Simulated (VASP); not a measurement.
# K2H3Au (P1) in VASP: single point with PBEsol

Aim: the single point of K2H3Au with PBEsol.

Program: VASP 6.6.1. These are calculated values, not measurements. Logs are shortened: lines on timing, memory, paths and dates and some standing lists are left out, and cuts for length are marked.

### Step 1. The cell of the first run

The typed cell holds 6 atoms: a = 3.644 Å, b = 3.951 Å, c = 8.099 Å, α = 90.01°, β = 89.99°, γ = 117.43°.

### Step 2. Single point, PBEsol

Contents of INCAR:

```
SYSTEM = K2H3Au
ALGO     = Normal         ! electronic algorithm
EDIFF    = 1E-6           ! SCF threshold, eV
ENCUT    = 520            ! plane-wave cutoff, eV
GGA      = PS             ! functional
ISIF     = 2              ! what is computed and relaxed
ISMEAR   = -1             ! smearing method
LASPH    = .TRUE.         ! aspherical terms in the spheres
LCHARG   = .TRUE.         ! write CHGCAR
LELF     = .TRUE.         ! ELF
LREAL    = .FALSE.        ! projectors in reciprocal space
LVHAR    = .TRUE.       
LWAVE    = .FALSE.        ! write WAVECAR
NBANDS   = 25             ! bands
NELM     = 60             ! most SCF steps
PREC     = Accurate       ! precision mode
SIGMA    = 0.05           ! smearing width, eV
```

Contents of KPOINTS:

```
k-points
0
G
  6 6 2
  0 0 0
```

Contents of POSCAR:

```
K2H3Au
1.0
    3.6440451522      0.0012323978     -0.0003763883
   -1.8212069915      3.5064300412     -0.0002541424
    0.0018976392      0.0006294213      8.0994670114
K H Au
2 3 1
Direct
    0.6428704832      0.2977618485      0.3048395267
    0.6428778339      0.2978362580      0.6927624697
   -0.0555851229     -0.0996133612      0.4987998979
    0.4397561943      0.8908080567     -0.0011889594
    0.3409882833      0.6945579011      0.4988053653
   -0.0530574069     -0.0948032638     -0.0011923902
```

Potentials or basis: VASP PAW PBE potentials, release 64 (K_sv, H, Au).

Run with:

```console
cat potpaw_PBE.64/K_sv/POTCAR potpaw_PBE.64/H/POTCAR potpaw_PBE.64/Au/POTCAR > POTCAR
mpirun -np 1 vasp_std > vasp.out
```

OUTCAR:

```text
SYSTEM = K2H3Au
   EDIFF = 1E-6
   ENCUT = 520
   GGA = PS
   ISIF = 2
   ISMEAR = -1
   LASPH = .TRUE.
   LREAL = .FALSE.
   NELM = 60
   PREC = Accurate

 ion  position               nearest neighbor table
   1  0.643  0.298  0.305-   2 3.14   6 3.27   6 3.37   6 3.37
   2  0.643  0.298  0.693-   1 3.14   6 3.27   6 3.37   6 3.37
   3  0.944  0.900  0.499-
   4  0.440  0.891  0.999-   6 1.82   6 1.82
   5  0.341  0.695  0.499-
   6  0.947  0.905  0.999-   4 1.82   4 1.82   2 3.27   1 3.27   2 3.37   1 3.37   1 3.37   2 3.37

  LATTYP: Found a triclinic cell.
 ALAT       =     3.6440453800
 B/A-ratio  =     1.0842847784
 C/A-ratio  =     2.2226581761
 COS(alpha) =     0.0001033479
 COS(beta)  =     0.0001310295
 COS(gamma) =     0.4606268612

  Lattice vectors:

 A1 = (  -3.6440451522,  -0.0012323978,   0.0003763883)
 A2 = (  -1.8212069915,   3.5064300412,  -0.0002541424)
 A3 = (  -0.0018976392,  -0.0006294213,  -8.0994670114)

Analysis of symmetry for initial positions (statically):
=====================================================================
 Subroutine PRICEL returns:
 Original cell was already a primitive cell.

 Routine SETGRP: Setting up the symmetry group for a
 triclinic supercell.

 Subroutine GETGRP returns: Found  1 space group operations
 (whereof  1 operations were pure point group operations)
 out of a pool of  2 trial point group operations.

The static configuration has the point symmetry C_1 .

Analysis of symmetry for dynamics (positions and initial velocities):
=====================================================================
 Subroutine PRICEL returns:
 Original cell was already a primitive cell.

 Routine SETGRP: Setting up the symmetry group for a
 triclinic supercell.

 Subroutine GETGRP returns: Found  1 space group operations
 (whereof  1 operations were pure point group operations)
 out of a pool of  2 trial point group operations.

The dynamic configuration has the point symmetry C_1 .

 Subroutine INISYM returns: Found  1 space group operations
 (whereof  1 operations are pure point group operations),
 and found     1 'primitive' translations

----------------------------------------------------------------------------------------

                                     Primitive cell

  volume of cell :     103.5098
[... 96 lines left out ...]
   NELM   =     60;   NELMIN=  2; NELMDL= -5     # of ELM steps
   EDIFF  = 0.1E-05   stopping-criterion for ELM
   LREAL  =      F    real-space projection
   EDIFFG = 0.1E-04   stopping-criterion for IOM
   NSW    =      0    number of steps for IOM
   IBRION =     -1    ionic relax: 0-MD 1-quasi-New 2-CG
   NFREE  =      0    steps in history (QN), initial steepest desc. (CG)
   ISIF   =      2    stress and relaxation
   ISYM   =      2    0-nonsym 1-usesym 2-fastsym
   POTIM  = 0.5000    time-step for ionic-motion
   TEBEG  =    0.0;   TEEND  =   0.0 temperature during run
   PSTRESS=    0.0 pullay stress
   NELECT =      32.0000    total number of electrons
   NUPDOWN=      -1.0000    fix difference up-down
   EMIN   =  10.00;   EMAX   =-10.00  energy-range for DOS
   EFERMI =   0.00;   METHOD = LEGACY
   ISMEAR =    -1;   SIGMA  =   0.05  broadening in eV -4-tet -1-fermi 0-gaus
   EFERMI_NEDOS =   21; number of points for ismear=-14 and -15
   IALGO  =     38    algorithm
   IMIX   =      4    mixing-type and parameters
     AMIX     =   0.40;   BMIX     =  1.00
     AMIX_MAG =   1.60;   BMIX_MAG =  1.00
  volume/ion in A,a.u.               =      17.25       116.42
  Fermi-wavevector in a.u.,A,eV,Ry     =   1.106957  2.091846 16.671965  1.225355
  Thomas-Fermi vector in A             =   2.243465
   LORBIT       =      0    0 simple, 1 ext, 2 COOP (PROOUT), +10 PAW based schemes
   GGA     = PS    functional components
   LHFCALC =     F    Hartree Fock is set to
   AEXX    =    0.0000 exact exchange contribution
   IVDW    =     0    specifies the selected vdW correction
   LEPSILON=     F    determine dielectric tensor
   LRPA    =     F    only Hartree local field effects (RPA)
 non-spin polarized calculation
  energy-cutoff  :      520.00
  volume of cell :      103.51
 maximum number of plane-waves:      2814
   NGX = 13   NGY = 15   NGZ = 31

 number of electron      31.9999999 magnetization

 Free energy of the ion-electron system (eV)
  ---------------------------------------------------
  ext. energy  EPLUGINS =         0.00000000
  ---------------------------------------------------
  free energy    TOTEN  =       -15.25192792 eV

  energy without entropy =      -15.24885979  energy(sigma->0) =      -15.25039386

 E-fermi :   1.8411     XC(G=0):  -8.7847

 val. band max:        1.7654489052   @ k =   0.0000   0.5000   0.5000
 cond. band min:       1.9952392742   @ k =   0.3333  -0.0000   0.5000
 fundamental gap:      0.2297903690
 Fermi energy:         1.8410859131

 k-point     1 :       0.0000    0.0000    0.0000
  band No.  band energies     occupation
      1     -28.6493      2.00000
      2     -28.5701      2.00000
      3     -12.6177      2.00000
      4     -12.0766      2.00000
      5     -12.0233      2.00000
      6     -12.0024      2.00000
[... 661 lines left out ...]
     24       8.1753      0.00000
     25       9.9518      0.00000

 [... further k-points ...]

------------------------ aborting loop because EDIFF is reached ----------------------------------------

  FORCE on cell =-STRESS in cart. coord.  units (eV):
  Direction    XX          YY          ZZ          XY          YZ          ZX
  --------------------------------------------------------------------------------------
  -------------------------------------------------------------------------------------
  Total        0.0015904     -0.0024823      0.0222821     -0.0007066      0.0005167     -0.0006569
  in kB        0.0246165     -0.0384220      0.3448933     -0.0109376      0.0079980     -0.0101672
  external PRESSURE =       0.1103626 kB  Pullay stress =       0.0000000 kB

 VOLUME and BASIS-vectors are now :
 -----------------------------------------------------------------------------
  energy-cutoff  :      520.00
  volume of cell :      103.51
      direct lattice vectors                 reciprocal lattice vectors
     3.644045152  0.001232398 -0.000376388     0.274372107  0.142506303 -0.000075358
    -1.821206991  3.506430041 -0.000254142    -0.000096435  0.285140258 -0.000022136
     0.001897639  0.000629421  8.099467011     0.000012747  0.000015569  0.123464910

 POSITION                                       TOTAL-FORCE (eV/Angst)
 -----------------------------------------------------------------------------------
      1.80094      1.04507      2.46872        -0.000017      0.000596     -0.008703
      1.80157      1.04557      5.61069        -0.000001      0.000235      0.008934
      1.80265      3.15862      4.03943        -0.000037     -0.001882      0.000012
     -0.01796      3.12473      8.08945        -0.000111     -0.000681     -0.000117
     -0.02141      2.43615      4.03975         0.000105      0.001726     -0.000029
      1.80405      3.17580      8.08922         0.000061      0.000007     -0.000097
 -----------------------------------------------------------------------------------
    total drift:                                0.000038      0.000319     -0.000222

  FREE ENERGIE OF THE ION-ELECTRON SYSTEM (eV)
  ---------------------------------------------------
  free  energy   TOTEN  =       -15.2519279230 eV

  energy  without entropy=      -15.2488597937  energy(sigma->0) =      -15.25039386
```

OSZICAR:

```text
N       E                     dE             d eps       ncg     rms          rms(c)
DAV:   1     0.198758236225E+03    0.19876E+03   -0.14551E+04  2000   0.115E+03
DAV:   2    -0.451397025452E+01   -0.20327E+03   -0.19098E+03  2222   0.314E+02
DAV:   3    -0.168455299732E+02   -0.12332E+02   -0.12223E+02  3284   0.615E+01
DAV:   4    -0.172919953637E+02   -0.44647E+00   -0.44538E+00  2775   0.101E+01
DAV:   5    -0.173038816545E+02   -0.11886E-01   -0.11885E-01  2974   0.128E+00    0.899E+00
DAV:   6    -0.153875549032E+02    0.19163E+01   -0.30713E+00  2316   0.114E+01    0.512E+00
DAV:   7    -0.152682644843E+02    0.11929E+00   -0.57015E-01  2510   0.368E+00    0.328E+00
DAV:   8    -0.152492268322E+02    0.19038E-01   -0.88657E-02  3199   0.127E+00    0.111E+00
DAV:   9    -0.152515182066E+02   -0.22914E-02   -0.10331E-02  2519   0.609E-01    0.189E-01
DAV:  10    -0.152517420170E+02   -0.22381E-03   -0.83902E-04  2836   0.164E-01    0.719E-02
DAV:  11    -0.152518964520E+02   -0.15443E-03   -0.15451E-04  2328   0.678E-02    0.184E-02
DAV:  12    -0.152519247610E+02   -0.28309E-04   -0.33064E-05  2412   0.318E-02    0.571E-03
DAV:  13    -0.152519276221E+02   -0.28611E-05   -0.31991E-06  2176   0.100E-02    0.250E-03
DAV:  14    -0.152519279230E+02   -0.30094E-06   -0.58663E-07  1854   0.436E-03
   1 F= -.15251928E+02 E0= -.15250394E+02  d E =-.306813E-02
```

Run time: 2.4 min. Hardware: 1 thread of AMD EPYC 9755, shared host; peak memory 0.23 GiB.

Results:

```yaml
Free_energy: -15.2519 eV
Pressure: 0.0 GPa
Largest_force: 0.009 eV/Å
Band_gap_on_the_k_mesh: zero (bands 16 and 17 overlap by 3.07 eV)
```

Forces in eV/Å, atoms in the order of the input:
```
K    0.000  0.001 -0.009
K    0.000  0.000  0.009
H    0.000 -0.002  0.000
H    0.000 -0.001  0.000
H    0.000  0.002  0.000
Au   0.000  0.000  0.000
```

Levels at points of the mesh, in eV from the Fermi level:
| k point | band 12 | band 13 | band 14 | band 15 | band 16 | band 17 | band 18 | band 19 | band 20 | band 21 |
| --- | --- | --- | --- | --- | --- | --- | --- | --- | --- | --- |
| (0.00, 0.00, 0.00) | -4.02 | -4.00 | -3.84 | -3.73 | -0.22 | 2.57 | 4.03 | 4.57 | 4.86 | 5.85 |
| (0.50, 0.00, 0.00) | -4.18 | -3.92 | -3.74 | -2.48 | -2.21 | -1.59 | 2.36 | 3.52 | 3.92 | 5.04 |
| (0.00, 0.50, 0.00) | -4.01 | -3.73 | -3.66 | -2.56 | -0.66 | 0.47 | 1.88 | 3.67 | 5.16 | 5.45 |
| (0.50, 0.50, 0.00) | -4.18 | -3.92 | -3.74 | -2.47 | -2.21 | -1.60 | 2.36 | 3.51 | 3.92 | 5.03 |
| (0.00, 0.00, 0.50) | -4.12 | -4.02 | -4.00 | -3.84 | 0.83 | 2.24 | 2.56 | 5.04 | 5.12 | 5.57 |
| (0.50, 0.00, 0.50) | -4.17 | -3.92 | -3.74 | -2.46 | -1.98 | -1.96 | 2.79 | 3.51 | 4.17 | 4.98 |
| (0.00, 0.50, 0.50) | -4.01 | -3.72 | -3.66 | -2.55 | -0.26 | -0.08 | 2.00 | 4.14 | 5.14 | 5.41 |
| (0.50, 0.50, 0.50) | -4.17 | -3.92 | -3.74 | -2.45 | -1.98 | -1.97 | 2.80 | 3.50 | 4.17 | 4.98 |

Caveat: the k points lie up to 0.39 Å⁻¹ apart, too coarse for converged energies and pressures of a metal; the PAW data sets were made with another functional, which shifts forces and pressure a little; spin-orbit coupling is left out, which moves the levels of the heavy elements.

The gap in the log of VASP goes by the Fermi energy; the results here count the filled bands.